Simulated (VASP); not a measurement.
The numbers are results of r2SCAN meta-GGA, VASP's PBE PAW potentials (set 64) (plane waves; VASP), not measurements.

A VASP calculation is set up with these files.

### KPOINTS
```
Automatic mesh
0
Gamma
4 4 4
0 0 0
```

**POSCAR**
```
K3Sb
1.0
  0.0000000000   4.2106788934   4.2106788934
  4.2106788934   0.0000000000   4.2106788934
  4.2106788934   4.2106788934   0.0000000000
K Sb
3 1
Cart
  4.2106788934   4.2106788934   4.2106788934
  6.3160183401   6.3160183401   6.3160183401
  2.1053394467   2.1053394467   2.1053394467
  4.2106788934   4.2106788934   8.4213577868
```

INCAR:
```
ALGO = Normal
EDIFF = 1E-6
EDIFFG = -0.02
ENCUT = 400
IBRION = 2
ISIF = 3
ISMEAR = 0
LASPH = .TRUE.
LCHARG = .FALSE.
LMAXMIX = 4
LMIXTAU = .TRUE.
LREAL = .FALSE.
LWAVE = .FALSE.
METAGGA = R2SCAN
NELM = 100
NSW = 60
PREC = Accurate
SIGMA = 0.05
SYSTEM = K3Sb
```

POTCAR, in this order: K_sv Sb (PBE.64 set). Program: vasp_std.

The resulting files:

**OSZICAR**
```
       N       E                     dE             d eps       ncg     rms          rms(c)
DAV:   1     0.159374315089E+03    0.15937E+03   -0.12789E+04   320   0.115E+03
DAV:   2    -0.341023075977E+02   -0.19348E+03   -0.18764E+03   340   0.345E+02
DAV:   3    -0.529027908732E+02   -0.18800E+02   -0.18681E+02   520   0.868E+01
DAV:   4    -0.539696994097E+02   -0.10669E+01   -0.10533E+01   468   0.183E+01
DAV:   5    -0.540074507367E+02   -0.37751E-01   -0.37740E-01   472   0.313E+00    0.563E+00
DAV:   6    -0.479335186100E+02    0.60739E+01   -0.41831E+00   496   0.165E+01    0.383E+00
DAV:   7    -0.457535095553E+02    0.21800E+01   -0.10998E+00   536   0.821E+00    0.125E+00
DAV:   8    -0.470135135698E+02   -0.12600E+01   -0.11350E+00   456   0.691E+00    0.997E-01
DAV:   9    -0.454614030024E+02    0.15521E+01   -0.48966E-01   320   0.543E+00    0.806E-01
DAV:  10    -0.456703495234E+02   -0.20895E+00   -0.39559E-01   320   0.582E+00    0.931E-01
DAV:  11    -0.458721530945E+02   -0.20180E+00   -0.21791E-01   320   0.338E+00    0.505E-01
DAV:  12    -0.458699321653E+02    0.22209E-02   -0.89762E-03   432   0.644E-01    0.463E-01
DAV:  13    -0.458752280596E+02   -0.52959E-02   -0.10212E-02   348   0.920E-01    0.226E-01
DAV:  14    -0.458850250945E+02   -0.97970E-02   -0.39041E-03   328   0.620E-01    0.117E-01
DAV:  15    -0.458855305653E+02   -0.50547E-03   -0.55268E-04   536   0.124E-01    0.117E-01
DAV:  16    -0.458855740504E+02   -0.43485E-04   -0.12457E-05   412   0.198E-02    0.117E-01
DAV:  17    -0.458853114037E+02    0.26265E-03   -0.22686E-04   332   0.152E-01    0.107E-01
DAV:  18    -0.458851523886E+02    0.15902E-03   -0.18671E-03   352   0.317E-01    0.134E-01
DAV:  19    -0.458850502192E+02    0.10217E-03   -0.32307E-04   388   0.132E-01    0.994E-02
DAV:  20    -0.458851215002E+02   -0.71281E-04   -0.20966E-05   408   0.352E-02    0.822E-02
DAV:  21    -0.458851327781E+02   -0.11278E-04   -0.57982E-05   332   0.636E-02    0.525E-02
DAV:  22    -0.458853134001E+02   -0.18062E-03   -0.50558E-05   328   0.765E-02    0.759E-03
DAV:  23    -0.458853174088E+02   -0.40087E-05   -0.39348E-06   368   0.154E-02    0.693E-03
DAV:  24    -0.458853241322E+02   -0.67234E-05   -0.20739E-06   288   0.141E-02    0.538E-03
DAV:  25    -0.458853250074E+02   -0.87520E-06   -0.73328E-07   208   0.816E-03
   1 F= -.45885325E+02 E0= -.45885325E+02  d E =-.458853E+02
       N       E                     dE             d eps       ncg     rms          rms(c)
DAV:   1    -0.458943615287E+02   -0.90374E-02   -0.24749E-01   344   0.487E+00    0.538E-01
DAV:   2    -0.458880871737E+02    0.62744E-02   -0.21085E-02   452   0.127E+00    0.280E-01
DAV:   3    -0.458856049285E+02    0.24822E-02   -0.80340E-03   480   0.768E-01    0.108E-01
DAV:   4    -0.458860650852E+02   -0.46016E-03   -0.16838E-03   336   0.363E-01    0.920E-02
DAV:   5    -0.458862401175E+02   -0.17503E-03   -0.15540E-04   508   0.936E-02    0.475E-02
DAV:   6    -0.458862389750E+02    0.11425E-05   -0.28023E-04   448   0.134E-01    0.704E-03
DAV:   7    -0.458862807667E+02   -0.41792E-04   -0.13977E-04   320   0.137E-01    0.514E-03
DAV:   8    -0.458862872009E+02   -0.64342E-05   -0.35651E-05   320   0.684E-02    0.432E-03
DAV:   9    -0.458862907331E+02   -0.35322E-05   -0.61951E-06   280   0.296E-02    0.157E-03
DAV:  10    -0.458862855760E+02    0.51571E-05   -0.49167E-06   288   0.258E-02    0.254E-03
DAV:  11    -0.458862860700E+02   -0.49398E-06   -0.51052E-07   248   0.455E-03
   2 F= -.45886286E+02 E0= -.45886286E+02  d E =-.961063E-03
       N       E                     dE             d eps       ncg     rms          rms(c)
DAV:   1    -0.458906105530E+02   -0.43250E-02   -0.12487E-01   344   0.346E+00    0.380E-01
DAV:   2    -0.458874434172E+02    0.31671E-02   -0.10589E-02   452   0.901E-01    0.197E-01
DAV:   3    -0.458862188062E+02    0.12246E-02   -0.40904E-03   496   0.544E-01    0.767E-02
DAV:   4    -0.458864274996E+02   -0.20869E-03   -0.81225E-04   336   0.253E-01    0.641E-02
DAV:   5    -0.458865173523E+02   -0.89853E-04   -0.71325E-05   472   0.659E-02    0.321E-02
DAV:   6    -0.458865078411E+02    0.95113E-05   -0.14234E-04   452   0.951E-02    0.540E-03
DAV:   7    -0.458865314571E+02   -0.23616E-04   -0.76368E-05   320   0.995E-02    0.367E-03
DAV:   8    -0.458865354593E+02   -0.40022E-05   -0.17358E-05   320   0.463E-02    0.315E-03
DAV:   9    -0.458865367835E+02   -0.13242E-05   -0.20304E-06   272   0.163E-02    0.132E-03
DAV:  10    -0.458865343109E+02    0.24726E-05   -0.13848E-06   248   0.137E-02    0.146E-03
DAV:  11    -0.458865340574E+02    0.25343E-06   -0.16004E-07   160   0.278E-03
   3 F= -.45886534E+02 E0= -.45886534E+02  d E =-.120905E-02
```

### OUTCAR
```
------------------------ aborting loop because EDIFF is reached ----------------------------------------
  FORCE on cell =-STRESS in cart. coord.  units (eV):
  Direction    XX          YY          ZZ          XY          YZ          ZX
  --------------------------------------------------------------------------------------
  Total        0.0109608      0.0109608      0.0109608      0.0000000     -0.0000000      0.0000000
  in kB        0.1162182      0.1162182      0.1162182      0.0000000     -0.0000000      0.0000000
  external PRESSURE =       0.1162182 kB  Pullay stress =       0.0000000 kB
  volume of cell :      151.11
      direct lattice vectors                 reciprocal lattice vectors
     0.000000000  4.227495658  4.227495658    -0.118273333  0.118273333  0.118273333
     4.227495658 -0.000000000  4.227495658     0.118273333 -0.118273333  0.118273333
     4.227495658  4.227495658  0.000000000     0.118273333  0.118273333 -0.118273333
 POSITION                                       TOTAL-FORCE (eV/Angst)
 -----------------------------------------------------------------------------------
      4.22750      4.22750      4.22750        -0.000000     -0.000000      0.000000
      6.34124      6.34124      6.34124        -0.000000      0.000000     -0.000000
      2.11375      2.11375      2.11375         0.000000      0.000000      0.000000
      0.00000      0.00000      0.00000        -0.000000     -0.000000      0.000000
 -----------------------------------------------------------------------------------
    total drift:                               -0.000000      0.000000      0.000000
  FREE ENERGIE OF THE ION-ELECTRON SYSTEM (eV)
  ---------------------------------------------------
  free  energy   TOTEN  =       -45.8865340574 eV

  energy  without entropy=      -45.8865340574  energy(sigma->0) =      -45.88653406

 reached required accuracy - stopping structural energy minimisation
```
(Selected blocks of OUTCAR.)

CONTCAR:
```
K3Sb
   1.00000000000000
     0.0000000000000000    4.2274956581813452    4.2274956581813452
     4.2274956581813452   -0.0000000000000000    4.2274956581813452
     4.2274956581813452    4.2274956581813452    0.0000000000000000
  K               Sb
     3     1
Direct
     0.5000000000000000    0.5000000000000000    0.5000000000000000
     0.7500000000000000    0.7500000000000000    0.7500000000000000
     0.2500000000000000    0.2500000000000000    0.2500000000000000
     0.0000000000000000    0.0000000000000000    0.0000000000000000
```

**OUTCAR**
```
 val. band max:        1.1830593811   @ k =   0.0000   0.0000   0.0000

 cond. band min:       2.5128191811   @ k =   0.0000   0.0000   0.0000


 Fermi energy:         1.4384881558

 k-point     1 :       0.0000    0.0000    0.0000
  band No.  band energies     occupation
      1     -31.8121      2.00000
      2     -30.7165      2.00000
      3     -30.7016      2.00000
      4     -14.5427      2.00000
      5     -14.5427      2.00000
      6     -14.5427      2.00000
      7     -13.4998      2.00000
      8     -13.4998      2.00000
      9     -13.4998      2.00000
     10     -13.4053      2.00000
     11     -13.4053      2.00000
     12     -13.4053      2.00000
     13      -6.2156      2.00000
     14       1.1831      2.00000
     15       1.1831      2.00000
     16       1.1831      2.00000
     17       2.5128      0.00000
     18       4.4109      0.00000
     19       4.4109      0.00000
     20       5.3328      0.00000

 k-point     2 :       0.2500    0.0000    0.0000
  band No.  band energies     occupation
      1     -31.8115      2.00000
      2     -30.7147      2.00000
      3     -30.7039      2.00000
      4     -14.5463      2.00000
      5     -14.5463      2.00000
      6     -14.5452      2.00000
      7     -13.4856      2.00000
      8     -13.4856      2.00000
      9     -13.4805      2.00000
     10     -13.4340      2.00000
     11     -13.4168      2.00000
     12     -13.4168      2.00000
     13      -6.1181      2.00000
     14       0.4122      2.00000
     15       1.1282      2.00000
     16       1.1282      2.00000
     17       3.7033      0.00000
     18       4.7317      0.00000
     19       4.7317      0.00000
     20       5.2567      0.00000

 k-point     3 :       0.5000    0.0000    0.0000
  band No.  band energies     occupation
      1     -31.8110      2.00000
      2     -30.7098      2.00000
      3     -30.7093      2.00000
      4     -14.5500      2.00000
      5     -14.5499      2.00000
...
```

Unless said otherwise, spin-orbit coupling is left out, though it shifts the bands of the heavy elements here.

The structure comes from a computed database's K3Sb entry (Fm-3m); how it stands against other phases isn't given here. This run relaxes it. Symmetry was kept, so distortions that lower it aren't found. The start is the result of an earlier pass.
